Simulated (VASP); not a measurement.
Computed with PBE GGA, VASP's PBE PAW potentials (set 64) (plane waves; VASP).

Input for VASP

**POSCAR**
```
MnAs
1
    1.9072440000    -3.1406900000     0.0000000000
    1.9072440000     3.1406900000     0.0000000000
    0.0000000000     0.0000000000     5.7573900000
Mn As
2 2
Direct
  0.0000000000   0.0000000000   0.5000000000
  0.0000000000   0.0000000000   0.0000000000
  0.3333330000   0.6666670000   0.2500000000
  0.6932610000   0.3599270000   0.7500000000
```

**INCAR**
```
! general
SYSTEM  = MnAs
PREC    = Accurate
ENCUT   = 400
LREAL   = .FALSE.   ! projection in real space or not
LASPH   = .TRUE.   ! aspherical one-centre terms

! electronic loop
EDIFF   = 1E-6   ! SCF stop (eV)
NELM    = 100   ! most electronic steps
ALGO    = Normal   ! blocked Davidson
LMAXMIX = 4   ! l cut-off of mixed one-centre charges

! smearing
ISMEAR  = 1   ! Methfessel-Paxton
SIGMA   = 0.1   ! width (eV)

! functional
GGA     = PE   ! PBE

! spin
ISPIN   = 2   ! spin-polarised
MAGMOM  = 2*3.6 2*0.0
NUPDOWN = 5

! ions
ISIF    = 2   ! forces and stress, cell fixed

! output
LWAVE   = .FALSE.
LCHARG  = .FALSE.
LORBIT  = 10
```

KPOINTS:
```
kpoints
0
gamma
 9 9 5
0 0 0
```

POTCAR, in this order: Mn_pv As (PBE.64 set). Program: vasp_std.

What VASP printed:

### OSZICAR
```
       N       E                     dE             d eps       ncg     rms          rms(c)
DAV:   1     0.290677154074E+03    0.29068E+03   -0.17416E+04 14448   0.122E+03
DAV:   2    -0.128058715730E+02   -0.30348E+03   -0.29244E+03 13004   0.365E+02
DAV:   3    -0.301047735933E+02   -0.17299E+02   -0.16771E+02 14730   0.932E+01
DAV:   4    -0.304897394853E+02   -0.38497E+00   -0.38310E+00 14086   0.132E+01
DAV:   5    -0.304946682017E+02   -0.49287E-02   -0.49258E-02 14414   0.177E+00    0.190E+01
DAV:   6    -0.326742129967E+02   -0.21795E+01   -0.42894E+01 13416   0.646E+01    0.247E+01
DAV:   7    -0.277649663691E+02    0.49092E+01   -0.18060E+01 13254   0.470E+01    0.483E+00
DAV:   8    -0.279013944976E+02   -0.13643E+00   -0.12273E+00 13506   0.577E+00    0.212E+00
DAV:   9    -0.279010762402E+02    0.31826E-03   -0.11048E-01 13806   0.263E+00    0.101E+00
DAV:  10    -0.278991571486E+02    0.19191E-02   -0.14650E-02 14076   0.111E+00    0.467E-01
DAV:  11    -0.279000839687E+02   -0.92682E-03   -0.32109E-03 13678   0.514E-01    0.146E-01
DAV:  12    -0.279002151184E+02   -0.13115E-03   -0.48385E-04 14826   0.191E-01    0.551E-02
DAV:  13    -0.279002101378E+02    0.49807E-05   -0.52803E-05 13396   0.483E-02    0.368E-02
DAV:  14    -0.279002194338E+02   -0.92960E-05   -0.26782E-05 14870   0.417E-02    0.619E-03
DAV:  15    -0.279002195448E+02   -0.11095E-06   -0.25423E-06 10942   0.128E-02
   1 F= -.27900220E+02 E0= -.27900236E+02  d E =0.479527E-04  mag=     5.0000
```

File OUTCAR:
```
------------------------ aborting loop because EDIFF is reached ----------------------------------------
  FORCE on cell =-STRESS in cart. coord.  units (eV):
  Direction    XX          YY          ZZ          XY          YZ          ZX
  --------------------------------------------------------------------------------------
  Total       -5.4413459     -3.5809626     -5.3648713      0.2601476      0.0000000      0.0000000
  in kB     -126.3950145    -83.1808587   -124.6186136      6.0428729      0.0000000      0.0000000
  external PRESSURE =    -111.3981622 kB  Pullay stress =       0.0000000 kB
  volume of cell :       68.97
      direct lattice vectors                 reciprocal lattice vectors
     1.907244000 -3.140690000  0.000000000     0.262158381 -0.159200685  0.000000000
     1.907244000  3.140690000  0.000000000     0.262158381  0.159200685  0.000000000
     0.000000000  0.000000000  5.757390000     0.000000000  0.000000000  0.173689814
 POSITION                                       TOTAL-FORCE (eV/Angst)
 -----------------------------------------------------------------------------------
      0.00000      0.00000      2.87870         0.194949      0.026552     -0.029245
      0.00000      0.00000      0.00000         0.194949      0.026552      0.029245
      1.90724      1.04690      1.43935         0.093985     -0.166242      0.000000
      2.00869     -1.04690      4.31804        -0.483884      0.113137      0.000000
 -----------------------------------------------------------------------------------
    total drift:                               -0.000051     -0.000008     -0.000000
  FREE ENERGIE OF THE ION-ELECTRON SYSTEM (eV)
  ---------------------------------------------------
  free  energy   TOTEN  =       -27.9002195448 eV

  energy  without entropy=      -27.9002674975  energy(sigma->0) =      -27.90023553

 total charge

# of ion       s       p       d       tot
------------------------------------------
    1        0.269   6.221   5.091  11.581
    2        0.269   6.221   5.091  11.581
    3        1.218   1.480   0.052   2.750
    4        1.218   1.482   0.053   2.752
--------------------------------------------------
tot          2.973  15.404  10.287  28.664

 magnetization (x)

# of ion       s       p       d       tot
------------------------------------------
    1        0.028   0.011   2.652   2.690
    2        0.028   0.011   2.652   2.690
    3       -0.003  -0.165   0.001  -0.167
    4       -0.003  -0.166   0.001  -0.168
--------------------------------------------------
tot          0.049  -0.309   5.306   5.046
```
(Selected blocks of OUTCAR.)

The moments were started parallel, and other spin orders were not tried in this run.

The compound is MnAs in the NiAs type structure. The cell was not relaxed at this level, atoms are displaced from their ideal sites. The run is one of a series of settings (NUPDOWN = 5 against the base run), some of them coarse on purpose.
